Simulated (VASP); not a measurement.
All values below come from PBEsol GGA, VASP's PBE PAW potentials (set 64) (plane waves; VASP).

Input for VASP

### INCAR
```
ALGO  =  Normal
EDIFF  =  1E-6
ENCUT  =  300
GGA  =  PS
ISIF  =  2
ISMEAR  =  -1
ISPIN  =  2
LASPH  =  T
LCHARG  =  F
LMAXMIX  =  4
LORBIT  =  11
LREAL  =  F
LWAVE  =  F
NELM  =  100
PREC  =  Accurate
SIGMA  =  0.1
SYSTEM  =  FeRh
```

**KPOINTS**
```
Automatic mesh
0
G
6 6 6
0 0 0
```

**POSCAR**
```
FeRh
1
    2.9322480000     0.0000000000     0.0000000000
    0.0000000000     2.9322480000     0.0000000000
    0.0000000000     0.0000000000     2.9322480000
Fe Rh
1 1
Direct
 -0.0044520000  -0.0030610000  -0.0054340000
  0.5044520000   0.5030610000   0.5054340000
```

POTCAR, in this order: Fe Rh_pv (PBE.64 set). Program: vasp_std. The INCAR's line for the spin-polarised start is left out here.

Output of the run:

**OUTCAR**
```
 ion  position               nearest neighbor table
   1  0.996  0.997  0.995-   2 2.50   2 2.52   2 2.53   2 2.53   2 2.55   2 2.55   2 2.56   2 2.58
  LATTYP: Found a simple cubic cell.
 ALAT       =     2.9322480000
 Subroutine PRICEL returns:
 Original cell was already a primitive cell.
 Subroutine GETGRP returns: Found  1 space group operations
The static configuration has the point symmetry C_1 .
The dynamic configuration has the point symmetry C_1 .
The overall configuration has the point symmetry C_1 .
 Subroutine INISYM returns: Found  1 space group operations
 Subroutine IBZKPT returns following result:
 Found    112 irreducible k-points:

 Following reciprocal coordinates:
            Coordinates               Weight
  0.000000  0.000000  0.000000      1.000000
  0.166667  0.000000  0.000000      2.000000
  0.000000  0.166667  0.000000      2.000000
  0.000000  0.000000  0.166667      2.000000
  0.333333  0.000000  0.000000      2.000000
  0.000000  0.333333  0.000000      2.000000
  0.000000  0.000000  0.333333      2.000000
  0.500000  0.000000  0.000000      1.000000
  0.000000  0.500000  0.000000      1.000000
  0.000000  0.000000  0.500000      1.000000
  0.166667  0.166667  0.000000      2.000000
  0.000000  0.166667  0.166667      2.000000
  0.166667  0.000000  0.166667      2.000000
 -0.166667  0.166667  0.000000      2.000000
 -0.166667  0.000000  0.166667      2.000000
  0.000000 -0.166667  0.166667      2.000000
  0.333333  0.166667  0.000000      2.000000
  0.000000  0.333333  0.166667      2.000000
  0.166667  0.000000  0.333333      2.000000
 -0.166667  0.333333  0.000000      2.000000
 -0.333333  0.000000  0.166667      2.000000
  0.000000  0.166667  0.333333      2.000000
  0.000000 -0.333333  0.166667      2.000000
 -0.166667  0.000000  0.333333      2.000000
  0.333333  0.000000  0.166667      2.000000
  0.000000 -0.166667  0.333333      2.000000
  0.333333 -0.166667  0.000000      2.000000
  0.166667  0.333333  0.000000      2.000000
  0.500000  0.166667  0.000000      2.000000
  0.000000  0.500000  0.166667      2.000000
  0.166667  0.000000  0.500000      2.000000
 -0.166667  0.500000  0.000000      2.000000
  0.500000  0.000000  0.166667      2.000000
  0.000000  0.166667  0.500000      2.000000
  0.333333  0.333333  0.000000      2.000000
  0.000000  0.333333  0.333333      2.000000
  0.333333  0.000000  0.333333      2.000000
 -0.333333  0.333333  0.000000      2.000000
 -0.333333  0.000000  0.333333      2.000000
  0.000000 -0.333333  0.333333      2.000000
   k-points           NKPTS =    112   k-points in BZ     NKDIM =    112   number of bands    NBANDS=     18
   number of dos      NEDOS =    301   number of ions     NIONS =      2
   total plane-waves  NPLWV =   5832
   dimension x,y,z NGX =    18 NGY =   18 NGZ =   18
   dimension x,y,z NGXF=    36 NGYF=   36 NGZF=   36
   ions per type =               1   1
   PREC   = accura    normal or accurate (medium, high low for compatibility)
   ISTART =      0    job   : 0-new  1-cont  2-samecut
   ICHARG =      2    charge: 1-file 2-atom 10-const
   ISPIN  =      2    spin polarized calculation?
   LNONCOLLINEAR =      F non collinear calculations
   LSORBIT =      F    spin-orbit coupling
   INIWAV =      1    electr: 0-lowe 1-rand  2-diag
   ENCUT  =  300.0 eV  22.05 Ry    4.70 a.u.   4.14  4.14  4.14*2*pi/ulx,y,z
   NELM   =    100;   NELMIN=  2; NELMDL= -5     # of ELM steps
   EDIFF  = 0.1E-05   stopping-criterion for ELM
   LREAL  =      F    real-space projection
   NLSPLINE    = F    spline interpolate recip. space projectors
   LMAXMIX     =    4 max onsite mixed and CHGCAR
...
```

OSZICAR:
```
       N       E                     dE             d eps       ncg     rms          rms(c)
DAV:   1     0.119394486838E+03    0.11939E+03   -0.10093E+04  9384   0.104E+03
DAV:   2    -0.163025106611E+02   -0.13570E+03   -0.13090E+03  8152   0.296E+02
DAV:   3    -0.190193732442E+02   -0.27169E+01   -0.26925E+01  8906   0.496E+01
DAV:   4    -0.190523673612E+02   -0.32994E-01   -0.32984E-01  9466   0.516E+00
DAV:   5    -0.190532544710E+02   -0.88711E-03   -0.88707E-03  9480   0.860E-01    0.189E+01
DAV:   6    -0.253182419950E+02   -0.62650E+01   -0.55268E+01  8930   0.978E+01    0.405E+01
DAV:   7    -0.169863823211E+02    0.83319E+01   -0.31472E+01  9828   0.781E+01    0.647E+00
DAV:   8    -0.170160366246E+02   -0.29654E-01   -0.57373E-01  9844   0.803E+00    0.371E+00
DAV:   9    -0.170175721284E+02   -0.15355E-02   -0.26070E-02 10432   0.199E+00    0.221E+00
DAV:  10    -0.170037442039E+02    0.13828E-01   -0.36725E-02 11972   0.341E+00    0.524E-01
DAV:  11    -0.170050793168E+02   -0.13351E-02   -0.49068E-03 11370   0.665E-01    0.286E-01
DAV:  12    -0.170051465312E+02   -0.67214E-04   -0.21179E-04 10328   0.201E-01    0.126E-01
DAV:  13    -0.170051078192E+02    0.38712E-04   -0.40848E-04  9944   0.320E-01    0.655E-02
DAV:  14    -0.170050970380E+02    0.10781E-04   -0.36890E-05 11894   0.102E-01    0.186E-02
DAV:  15    -0.170050965812E+02    0.45676E-06   -0.14499E-06  5450   0.168E-02
   1 F= -.17005097E+02 E0= -.16965617E+02  d E =-.789589E-01  mag=     3.9548
```

**OUTCAR**
```
------------------------ aborting loop because EDIFF is reached ----------------------------------------
  FORCE on cell =-STRESS in cart. coord.  units (eV):
  Direction    XX          YY          ZZ          XY          YZ          ZX
  --------------------------------------------------------------------------------------
  Total        0.9997466      1.0057468      0.9940777      0.0111168      0.0134206      0.0192929
  in kB       63.5328630     63.9141681     63.1726093      0.7064626      0.8528658      1.2260450
  external PRESSURE =      63.5398801 kB  Pullay stress =       0.0000000 kB
  volume of cell :       25.21
      direct lattice vectors                 reciprocal lattice vectors
     2.932248000  0.000000000  0.000000000     0.341035274  0.000000000  0.000000000
     0.000000000  2.932248000  0.000000000     0.000000000  0.341035274  0.000000000
     0.000000000  0.000000000  2.932248000     0.000000000  0.000000000  0.341035274
 POSITION                                       TOTAL-FORCE (eV/Angst)
 -----------------------------------------------------------------------------------
      2.91919      2.92327      2.91631         0.173954      0.119888      0.211889
      1.47918      1.47510      1.48206        -0.173954     -0.119888     -0.211889
 -----------------------------------------------------------------------------------
    total drift:                                0.000021      0.000080      0.000022
  FREE ENERGIE OF THE ION-ELECTRON SYSTEM (eV)
  ---------------------------------------------------
  free  energy   TOTEN  =       -17.0050965812 eV

  energy  without entropy=      -16.9261376765  energy(sigma->0) =      -16.96561713

 total charge

# of ion       s       p       d       tot
------------------------------------------
    1        0.490   0.527   6.133   7.151
    2        0.410   6.312   7.157  13.878
--------------------------------------------------
tot          0.900   6.839  13.290  21.030

 magnetization (x)

# of ion       s       p       d       tot
------------------------------------------
    1        0.014  -0.008   2.971   2.977
    2       -0.017  -0.023   0.991   0.951
--------------------------------------------------
tot         -0.003  -0.032   3.962   3.928
```
(Selected blocks of OUTCAR.)

At this cut-off the stress carries a Pulay error, which pulls relaxed volumes low. The run is ferromagnetic, with Fe and Rh moments parallel. With one Fe atom per cell it can't hold the antiferromagnetic order of FeRh's ground state.

The structure comes from a computed database's FeRh entry; how it stands against other phases isn't given here. The lattice was scaled by 0.98 from that entry's, so the cell is compressed, and it was not relaxed at this level. The atoms are displaced from their ideal sites. The k-mesh is coarse (spacing up to 0.36 per Å, 2π included), so the numbers may not be converged in it.
